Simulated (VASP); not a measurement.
VASP runs on Pt (fcc) share one base input (PBE GGA, plane waves, VASP's PBE PAW potentials (set 64)) and change the settings named in each case.

INCAR:
```
! general
SYSTEM   =  Pt
PREC     =  Accurate
ENCUT    =  400
LREAL    =  .FALSE.
LASPH    =  .TRUE.

! electronic loop
EDIFF    =  1E-6
NELM     =  100
ALGO     =  Normal
LMAXMIX  =  6

! smearing
ISMEAR   =  1
SIGMA    =  0.1

! functional
GGA      =  PE

! ions
ISIF     =  2

! output
LWAVE    =  .FALSE.
LCHARG   =  .FALSE.
```

**POSCAR**
```
Pt
1
    0.0000000000     2.0160910000     2.0035670000
    1.9565410000     0.0000000000     2.0035670000
    1.9565410000     2.0160910000     0.0000000000
Pt
1
Direct
  0.0000000000   0.0000000000   0.0000000000
```

**KPOINTS**
```
K-points
0
G
  14 14 14
0 0 0
```

POTCAR, in this order: Pt (PBE.64 set). Program: vasp_std.

| change | E(σ→0) (eV/atom) | pressure (GPa) |
|---|---|---|
| base run | -6.1005 | -3.13 |
| ENCUT = 520, POTCAR Pt_pv (PBE.64 set) | -6.0854 | … |
| ENCUT = 520 | -6.1008 | -3.15 |
| ENCUT = 800 | -6.1007 | -3.07 |

Problem. Some entries are withheld; supply them.

Solution. 
- ENCUT = 520, POTCAR Pt_pv (PBE.64 set), pressure (GPa): -2.67

Energies of different potentials or functionals have different zeros. Unless said otherwise, spin-orbit coupling is left out, though it shifts the bands of the heavy elements here.

Left out are runs that ran out of time, are held back, or changed the cell or the kind of run, fixed moments of cells without a moment, rows past the twelfth, gaps on odd meshes, pressures of charged cells and columns that move by less than the noise.

The compound is Pt in the fcc structure. The cell was not relaxed at this level, it is distorted from the ideal structure.
